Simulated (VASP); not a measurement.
# Bismuthene and its bilayer, part 3 of 5

Aim: relax bismuthene, place its levels against the vacuum, then find how two sheets stack and bind.

VASP 6.6.1, plane waves and PAW; the level of theory is named at each step.

So far. Step 6 (The slab in a field, field 0.1): Energy at zero smearing: -7.97001 eV.

### 7. With spin-orbit coupling

This step: PBE with D3(BJ), spin-orbit coupling; plane waves and PAW (Bi) (VASP 6.6.1).

For heavy elements spin-orbit coupling shifts the highest filled levels.

INCAR

```
SYSTEM = Bi
PREC = Normal
ENCUT = 350
EDIFF = 1E-06
NELM = 120
ISMEAR = 0
SIGMA = 0.03
LREAL = .FALSE.
ALGO = Fast
GGA = PE
IVDW = 12
LNONCOLLINEAR = .TRUE.
MAGMOM = 0 0 0 0 0 0
NBANDS = 22
GGA_COMPAT = .FALSE.
LASPH = .TRUE.
LSORBIT = .TRUE.
LWAVE = .FALSE.
LCHARG = .FALSE.
KPAR = 4
IDIPOL = 3
LDIPOL = .TRUE.
DIPOL = 0.5 0.5 0.5
```

POSCAR

```
Bi
1.0
    4.2758563424      0.0000000000      0.0000000000
   -2.1379281712      3.7030002154      0.0000000000
    0.0000000000      0.0000000000     22.0000000000
Bi
2
Direct
    0.3333333333      0.6666666667      0.4600850262
    0.6666666667      0.3333333333      0.5399149738
```

KPOINTS

```
Automatic mesh
0
Gamma
9 9 1
0 0 0
```

KPOINTS_OPT

```
Line mode
14
Line-mode
Reciprocal
  0.00000000   0.00000000   0.00000000 GAMMA
  0.50000000   0.00000000   0.00000000 M

  0.50000000   0.00000000   0.00000000 M
  0.33333333   0.33333333   0.00000000 K

  0.33333333   0.33333333   0.00000000 K
  0.00000000   0.00000000   0.00000000 GAMMA
```

The projector-augmented-wave data sets are Bi (PBE family, release 64).

Started as:

```bash
$ mpirun -np 4 vasp_ncl
```

Output:

```text
[... set-up lines as in an earlier step ...]
 entering main loop
       N       E                     dE             d eps       ncg     rms          rms(c)
DAV:   1     0.538572348019E+02    0.53857E+02   -0.19829E+03   528   0.414E+02
DAV:   2    -0.295888562851E+00   -0.54153E+02   -0.51140E+02   798   0.869E+01
DAV:   3    -0.820253606651E+01   -0.79066E+01   -0.78234E+01   724   0.396E+01
DAV:   4    -0.871752393760E+01   -0.51499E+00   -0.51464E+00   770   0.103E+01
DAV:   5    -0.872408822952E+01   -0.65643E-02   -0.65642E-02   790   0.153E+00    0.315E+00
RMM:   6    -0.866577949130E+01    0.58309E-01   -0.23850E-02   652   0.777E-01    0.189E+00
RMM:   7    -0.864486895219E+01    0.20911E-01   -0.13319E-02   670   0.640E-01    0.108E+00
RMM:   8    -0.862755886896E+01    0.17310E-01   -0.24297E-02   701   0.818E-01    0.110E-01
RMM:   9    -0.862644929913E+01    0.11096E-02   -0.38440E-03   734   0.366E-01    0.598E-02
RMM:  10    -0.862617212971E+01    0.27717E-03   -0.63885E-04   758   0.138E-01    0.386E-02
RMM:  11    -0.862602726131E+01    0.14487E-03   -0.27384E-04   700   0.685E-02    0.260E-02
RMM:  12    -0.862615041316E+01   -0.12315E-03   -0.19467E-04   692   0.515E-02    0.161E-02
RMM:  13    -0.862646071790E+01   -0.31030E-03   -0.58163E-05   702   0.335E-02    0.970E-03
RMM:  14    -0.862674675459E+01   -0.28604E-03   -0.37713E-05   712   0.256E-02    0.415E-03
RMM:  15    -0.862684295350E+01   -0.96199E-04   -0.15218E-05   702   0.142E-02    0.356E-03
RMM:  16    -0.862691987186E+01   -0.76918E-04   -0.56189E-06   681   0.870E-03    0.118E-03
RMM:  17    -0.862694319325E+01   -0.23321E-04   -0.23023E-06   630   0.499E-03    0.108E-03
RMM:  18    -0.862695701511E+01   -0.13822E-04   -0.93949E-07   621   0.333E-03    0.475E-04
RMM:  19    -0.862695941418E+01   -0.23991E-05   -0.37684E-07   601   0.221E-03    0.331E-04
RMM:  20    -0.862696069232E+01   -0.12781E-05   -0.12114E-07   542   0.145E-03    0.133E-04
RMM:  21    -0.862696090243E+01   -0.21011E-06   -0.36431E-08   478   0.107E-03
   1 F= -.90784671E+01 E0= -.90784671E+01  d E =-.288742E-17  mag=    -0.0000     0.0000     0.0000
 Start KPOINTS_OPT (optional k-point list driver)
k-point batch [1-12\42]
       N       E                     dE             ncg
DAV:   1    -0.247264707062E+03   -0.11994E+04      528
DAV:   2    -0.767980548858E+03   -0.52072E+03      884
DAV:   3    -0.852916076399E+03   -0.84936E+02      680
DAV:   4    -0.857509039951E+03   -0.45930E+01      760
DAV:   5    -0.857568236951E+03   -0.59197E-01      794
DAV:   6    -0.857569080371E+03   -0.84342E-03      746
DAV:   7    -0.857569101076E+03   -0.20706E-04      780
DAV:   8    -0.857569101555E+03   -0.47895E-06      606
[...]
k-point batch [37-42\42]
       N       E                     dE             ncg
DAV:   1     0.928642562803E+03   -0.27741E+03      264
DAV:   2     0.686789139074E+03   -0.24185E+03      438
DAV:   3     0.641865641769E+03   -0.44923E+02      340
DAV:   4     0.639359818909E+03   -0.25058E+01      380
DAV:   5     0.639323994505E+03   -0.35824E-01      394
DAV:   6     0.639323606259E+03   -0.38825E-03      374
DAV:   7     0.639323594959E+03   -0.11300E-04      402
DAV:   8     0.639323594684E+03   -0.27494E-06      314
```

Wall time 2.2 min (4 MPI ranks of AMD EPYC 7R43, shared host); peak memory 1.7 GiB.

From OUTCAR (step 7):

```text
   k-points           NKPTS =     12   k-points in BZ     NKDIM =     12   number of bands    NBANDS=     22

   NELECT =      10.0000    total number of electrons

 dipolmoment           0.000000      0.000000     -0.000000 electrons x Angstroem

 E-fermi :  -1.7630

 k-point     1 :       0.0000    0.0000    0.0000
  band No.  band energies     occupation
    ...
      6      -3.9774      1.00000
      7      -2.1760      1.00000
      8      -2.1760      1.00000
      9      -1.9324      1.00000
     10      -1.9324      1.00000
     11      -1.3953      0.00000
     12      -1.3953      0.00000
     13      -0.1576      0.00000
     14      -0.1576      0.00000
     15       1.0739      0.00000
    ...

 Edisp (eV)   -0.45151

  Total       0.39649     0.39649     0.33408     0.00000     0.00000    -0.00000
  in kB       1.82367     1.82367     1.53661     0.00000     0.00000    -0.00000
  external pressure =        1.73 kB  Pullay stress =        0.00 kB

 POSITION                                       TOTAL-FORCE (eV/Angst)
 -----------------------------------------------------------------------------------
     -0.00000      2.46867     10.12187        -0.000000      0.000000     -0.192762
      2.13793      1.23433     11.87813         0.000000     -0.000000      0.192762
 -----------------------------------------------------------------------------------
    total drift:                                0.000000      0.000000     -0.000000

  FREE ENERGIE OF THE ION-ELECTRON SYSTEM (eV)
  ---------------------------------------------------
  free  energy   TOTEN  =        -9.0784670793 eV

  energy  without entropy=       -9.0784670793  energy(sigma->0) =       -9.07846708

 vacuum level on the upper side and lower side of the slab         1.795         1.795

 Spin-Orbit-Coupling matrix elements
 Ion:    1  E_soc:     -1.1710335
 Ion:    2  E_soc:     -1.1710335

[... 7 parts as in an earlier step ...]

[... 8 further parts left out ...]
```

LASPH is switched on together with spin-orbit coupling, so the change from the scalar run holds both. VASP adds spin-orbit coupling inside the spheres on scalar-relativistic partial waves, which describe the 6p1/2 states imperfectly, so such gaps can be off by a tenth of an eV or more.

Numbers from this step:

```
electronic cycles                 : 21
free energy (TOTEN)               : -9.078 eV
Fermi energy                      : -1.763 eV
least gap on mesh and path        : 0.5327 eV
least direct gap on mesh and path : 0.5371 eV
dipole moment                     : 0, 0, 0 e·Å
```

On-site spin-orbit energy by atom:

| atom | on-site spin-orbit energy (eV) |
| --- | --- |
| Bi1 | -1.17 |
| Bi2 | -1.17 |

Electronic bands along the path, in eV, zero at the valence-band top; v1 is the highest filled band, c1 the lowest empty one:

| point | v4 | v3 | v2 | v1 | c1 | c2 | c3 | c4 |
| --- | --- | --- | --- | --- | --- | --- | --- | --- |
| Γ | -0.25 | -0.25 | 0.00 | 0.00 | 0.53 | 0.53 | 1.77 | 1.77 |
| 0.46 of the way | -1.75 | -1.75 | -0.58 | -0.58 | 0.59 | 0.59 | 2.42 | 2.42 |
| M | -2.70 | -2.70 | -1.32 | -1.32 | 0.97 | 0.97 | 1.86 | 1.86 |
| 0.54 of the way | -2.86 | -2.86 | -1.83 | -1.83 | 1.29 | 1.29 | 2.22 | 2.22 |
| K | -2.80 | -2.80 | -2.08 | -2.08 | 0.92 | 0.92 | 2.53 | 2.53 |
| 0.46 of the way | -2.48 | -2.48 | -1.11 | -1.11 | 1.34 | 1.34 | 1.97 | 1.97 |
| Γ | -0.25 | -0.25 | 0.00 | 0.00 | 0.53 | 0.53 | 1.77 | 1.77 |

Force by atom:

| atom | x (eV/Å) | y (eV/Å) | z (eV/Å) | size |
| --- | --- | --- | --- | --- |
| Bi1 | 0.000 | 0.000 | -0.193 | 0.193 |
| Bi2 | 0.000 | 0.000 | 0.193 | 0.193 |

### 8. A rigid stacking

This step: PBE with D3(BJ); plane waves and PAW (Bi) (VASP 6.6.1).

System of this step: bilayer of bismuthene. The cell holds 4 atoms: 4 Bi. Its edges and angles: a = 4.276 Å, b = 4.276 Å, c = 23.613 Å, α = 90.0°, β = 90.0°, γ = 120.0°. upper sheet same orientation, shifted by (0.00, 0.00). Vacuum lies along c.

Two rigid sheets are set at a typed distance in several high-symmetry stackings, to find where to start. The upper sheet is shifted or turned in the plane and never flipped over.

INCAR

```
SYSTEM = Bi
PREC = Normal
ENCUT = 350
EDIFF = 1E-05
NELM = 120
ISMEAR = 0
SIGMA = 0.03
LREAL = .FALSE.
ALGO = Fast
GGA = PE
IVDW = 12
NBANDS = 16
LORBIT = 11
LWAVE = .FALSE.
LCHARG = .FALSE.
KPAR = 4
IDIPOL = 3
LDIPOL = .TRUE.
DIPOL = 0.5 0.5 0.5
```

POSCAR

```
Bi
1.0
    4.2758563424      0.0000000000      0.0000000000
   -2.1379281712      3.7030002154      0.0000000000
    0.0000000000      0.0000000000     23.6125176944
Bi
4
Direct
    0.3333333300      0.6666666700      0.3599785600
    0.6666666700      0.3333333300      0.4343568500
    0.3333333300      0.6666666700      0.5656431500
    0.6666666700      0.3333333300      0.6400214400
```

KPOINTS is that of step 7.

Started as:

```bash
$ mpirun -np 4 vasp_std
```

Output:

```text
[banner, memory and clock lines left out]
running    4 mpi-ranks, on    1 nodes
 distrk:  each k-point on    1 cores,    4 groups
 distr:  one band on    1 cores,    1 groups

 POSCAR found type information on POSCAR Bi
 POSCAR found :  1 types and       4 ions
 LDA part: xc-table for (Slater+PW92), standard interpolation
 POSCAR, INCAR and KPOINTS ok, starting setup
 FFT: planning ... GRIDC
 FFT: planning ... GRID_SOFT
 FFT: planning ... GRID
 WAVECAR not read
 entering main loop
       N       E                     dE             d eps       ncg     rms          rms(c)
DAV:   1     0.103365163112E+03    0.10337E+03   -0.47401E+03   384   0.625E+02
DAV:   2    -0.395273497536E+01   -0.10732E+03   -0.10381E+03   576   0.120E+02
DAV:   3    -0.147309927876E+02   -0.10778E+02   -0.10739E+02   568   0.473E+01
DAV:   4    -0.152186040457E+02   -0.48761E+00   -0.48735E+00   600   0.972E+00
DAV:   5    -0.152250972114E+02   -0.64932E-02   -0.64931E-02   600   0.149E+00    0.377E+00
RMM:   6    -0.151497564329E+02    0.75341E-01   -0.37471E-02   411   0.976E-01    0.224E+00
RMM:   7    -0.151033595335E+02    0.46397E-01   -0.10479E-01   501   0.161E+00    0.175E-01
RMM:   8    -0.151041164664E+02   -0.75693E-03   -0.11814E-02   495   0.600E-01    0.199E-01
RMM:   9    -0.151042654126E+02   -0.14895E-03   -0.17556E-03   508   0.219E-01    0.106E-01
RMM:  10    -0.151037800363E+02    0.48538E-03   -0.15372E-03   481   0.166E-01    0.506E-02
RMM:  11    -0.151038293311E+02   -0.49295E-04   -0.32348E-04   504   0.757E-02    0.175E-02
RMM:  12    -0.151039514664E+02   -0.12214E-03   -0.23121E-04   451   0.521E-02    0.660E-03
RMM:  13    -0.151040117834E+02   -0.60317E-04   -0.35985E-05   380   0.248E-02    0.631E-03
RMM:  14    -0.151040894138E+02   -0.77630E-04   -0.24528E-05   373   0.201E-02    0.310E-03
RMM:  15    -0.151040976374E+02   -0.82236E-05   -0.37720E-06   257   0.950E-03
   1 F= -.16350003E+02 E0= -.16350003E+02  d E =-.176969E-10
```

Run time: 16 s. Hardware: 4 MPI ranks; peak memory 0.69 GiB; 60 s of CPU time.

Parts of OUTCAR (step 8):

```text
   k-points           NKPTS =     12   k-points in BZ     NKDIM =     12   number of bands    NBANDS=     16

   ENCUT  =  350.0 eV  25.72 Ry    5.07 a.u.   6.52  6.52 36.02*2*pi/ulx,y,z

   NELECT =      20.0000    total number of electrons

 E-fermi :  -0.3509

 k-point     1 :       0.0000    0.0000    0.0000
  band No.  band energies     occupation
    ...
      6      -1.0176      2.00000
      7      -0.7120      2.00000
      8      -0.7120      2.00000
      9      -0.4779      2.00000
     10      -0.4779      2.00000
     11      -0.2280      0.00000
     12       1.3582      0.00000
     13       1.8605      0.00000
     14       1.8605      0.00000
     15       2.0029      0.00000
    ...

 Edisp (eV)   -1.24591

  Total       0.28473     0.28473    -0.28632     0.00000     0.00000     0.00000
  in kB       1.22019     1.22019    -1.22701     0.00000     0.00000     0.00000
  external pressure =        0.40 kB  Pullay stress =        0.00 kB

 POSITION                                       TOTAL-FORCE (eV/Angst)
 -----------------------------------------------------------------------------------
     -0.00000      2.46867      8.50000         0.000000     -0.000000     -0.006476
      2.13793      1.23433     10.25626         0.000000     -0.000000      0.104023
     -0.00000      2.46867     13.35626        -0.000000      0.000000     -0.104023
      2.13793      1.23433     15.11252        -0.000000      0.000000      0.006476
 -----------------------------------------------------------------------------------
    total drift:                               -0.000000      0.000000     -0.000000

  FREE ENERGIE OF THE ION-ELECTRON SYSTEM (eV)
  ---------------------------------------------------
  free  energy   TOTEN  =       -16.3500033494 eV

  energy  without entropy=      -16.3500033494  energy(sigma->0) =      -16.35000335

 vacuum level on the upper side and lower side of the slab         3.125         3.125

[... 3 parts as in an earlier step ...]

[... 13 further parts left out ...]
```

This step gave:

- electronic cycles: 15
- electrons: 20
- free energy (TOTEN): -16.35 eV
- Fermi energy: -0.3509 eV
- gap on the k-mesh: 0.2499 eV
- least direct gap on the k-mesh: 0.2499 eV

Force by atom:

| atom | x (eV/Å) | y (eV/Å) | z (eV/Å) | size |
| --- | --- | --- | --- | --- |
| Bi1 | 0.000 | 0.000 | -0.006 | 0.006 |
| Bi2 | 0.000 | 0.000 | 0.104 | 0.104 |
| Bi3 | 0.000 | 0.000 | -0.104 | 0.104 |
| Bi4 | 0.000 | 0.000 | 0.006 | 0.006 |

Energy at zero smearing: -16.35000 eV.

### 9. A rigid stacking

INCAR is that of step 8.

Changes to POSCAR since step 8:

```diff
@@ -10,3 +10,3 @@
     0.6666666700      0.3333333300      0.4343568500
-    0.3333333300      0.6666666700      0.5656431500
-    0.6666666700      0.3333333300      0.6400214400
+    0.6666666700      0.3333333300      0.5656431500
+    0.0000000000      1.0000000000      0.6400214400
```

KPOINTS is that of step 8.

Started as:

```bash
$ mpirun -np 4 vasp_std
```

Output:

```text
[... set-up lines as in an earlier step ...]
 entering main loop
       N       E                     dE             d eps       ncg     rms          rms(c)
DAV:   1     0.104465026753E+03    0.10447E+03   -0.47426E+03   384   0.625E+02
DAV:   2    -0.297694598103E+01   -0.10744E+03   -0.10421E+03   568   0.118E+02
DAV:   3    -0.143064944267E+02   -0.11330E+02   -0.11216E+02   568   0.478E+01
DAV:   4    -0.148447953503E+02   -0.53830E+00   -0.53805E+00   616   0.101E+01
[...]
RMM:  17    -0.147185723851E+02   -0.10424E-04   -0.16681E-06   213   0.537E-03    0.647E-04
RMM:  18    -0.147185826037E+02   -0.10219E-04   -0.54553E-07   145   0.443E-03    0.369E-04
RMM:  19    -0.147185882364E+02   -0.56327E-05   -0.24280E-07   113   0.422E-03
   1 F= -.15963493E+02 E0= -.15963159E+02  d E =-.669546E-03
```

Elapsed: 22 s, on 4 MPI ranks; peak memory 0.7 GiB; 82 s of CPU time.

From OUTCAR (step 9):

```text
 Edisp (eV)   -1.24491

  Total       0.94128     0.94128     3.57763    -0.00000    -0.00000     0.00000
  in kB       4.03375     4.03375    15.33158    -0.00000    -0.00000     0.00000
  external pressure =        7.80 kB  Pullay stress =        0.00 kB

 POSITION                                       TOTAL-FORCE (eV/Angst)
 -----------------------------------------------------------------------------------
     -0.00000      2.46867      8.50000         0.000000      0.000000     -0.131900
      2.13793      1.23433     10.25626         0.000000     -0.000000     -0.876517
      2.13793      1.23433     13.35626        -0.000000     -0.000000      0.876517
      0.00000      0.00000     15.11252        -0.000000     -0.000000      0.131900
 -----------------------------------------------------------------------------------
    total drift:                               -0.000006      0.000003     -0.000064

  FREE ENERGIE OF THE ION-ELECTRON SYSTEM (eV)
  ---------------------------------------------------
  free  energy   TOTEN  =       -15.9634933992 eV

  energy  without entropy=      -15.9628238529  energy(sigma->0) =      -15.96315863

[... 2 parts as in an earlier step ...]

[... 1 further part left out ...]
[key lines of the parts left out:]
E-fermi :  -0.2355
```

Energy at zero smearing: -15.96316 eV.

### 10. A rigid stacking

INCAR is that of step 9.

Changes to POSCAR since step 9:

```diff
@@ -10,3 +10,3 @@
     0.6666666700      0.3333333300      0.4343568500
-    0.6666666700      0.3333333300      0.5656431500
-    0.0000000000      1.0000000000      0.6400214400
+    1.0000000000      0.0000000000      0.5656431500
+    0.3333333300      0.6666666700      0.6400214400
```

KPOINTS is that of step 9.

Started as:

```bash
$ mpirun -np 4 vasp_std
```

Output:

```text
[... set-up lines as in an earlier step ...]
 entering main loop
       N       E                     dE             d eps       ncg     rms          rms(c)
DAV:   1     0.104110855205E+03    0.10411E+03   -0.47218E+03   384   0.625E+02
DAV:   2    -0.311515813577E+01   -0.10723E+03   -0.10386E+03   576   0.120E+02
DAV:   3    -0.145867423114E+02   -0.11472E+02   -0.11349E+02   544   0.478E+01
DAV:   4    -0.152166484717E+02   -0.62991E+00   -0.62956E+00   592   0.107E+01
[...]
RMM:  13    -0.151059127442E+02   -0.61725E-04   -0.37529E-05   379   0.243E-02    0.691E-03
RMM:  14    -0.151059937205E+02   -0.80976E-04   -0.23454E-05   353   0.199E-02    0.259E-03
RMM:  15    -0.151059998106E+02   -0.60901E-05   -0.36310E-06   232   0.919E-03
   1 F= -.16354295E+02 E0= -.16354295E+02  d E =-.318209E-11
```

Run time: 18 s. Hardware: 4 MPI ranks; peak memory 0.7 GiB.

OUTCAR, selected parts (step 10):

```text
 Edisp (eV)   -1.24830

  Total       0.59257     0.59257    -0.81716     0.00000    -0.00000    -0.00000
  in kB       2.53938     2.53938    -3.50184     0.00000    -0.00000    -0.00000
  external pressure =        0.53 kB  Pullay stress =        0.00 kB

 POSITION                                       TOTAL-FORCE (eV/Angst)
 -----------------------------------------------------------------------------------
     -0.00000      2.46867      8.50000         0.000000      0.000000      0.073757
      2.13793      1.23433     10.25626         0.000000     -0.000000      0.104469
      0.00000      0.00000     13.35626        -0.000000      0.000000     -0.104469
     -0.00000      2.46867     15.11252        -0.000000      0.000000     -0.073757
 -----------------------------------------------------------------------------------
    total drift:                                0.000005     -0.000003     -0.000028

  FREE ENERGIE OF THE ION-ELECTRON SYSTEM (eV)
  ---------------------------------------------------
  free  energy   TOTEN  =       -16.3542950867 eV

  energy  without entropy=      -16.3542950866  energy(sigma->0) =      -16.35429509

[... 2 parts as in an earlier step ...]

[... 1 further part left out ...]
[key lines of the parts left out:]
E-fermi :  -0.3356
```

Energy at zero smearing: -16.35430 eV.

(Continued in part 4 of 5.)

[Lines on the potential files, build, host, timing and source positions are cut from VASP's logs without a mark.]

[Logs are printed without paths, hosts, clocks, repeated set-up lines and the standing remarks that a program may print on its own settings, such as how far it seeks lower states.]

[Hosts, paths, dates, database ids (printed as entryN), source tags and the programs' standing remarks are cut or masked in the printed files.]

[Runs that stopped without an error message from VASP are left out.]

[In band tables of VASP the shares of atoms and orbitals are scaled to a sum of 1 inside the atoms' spheres.]
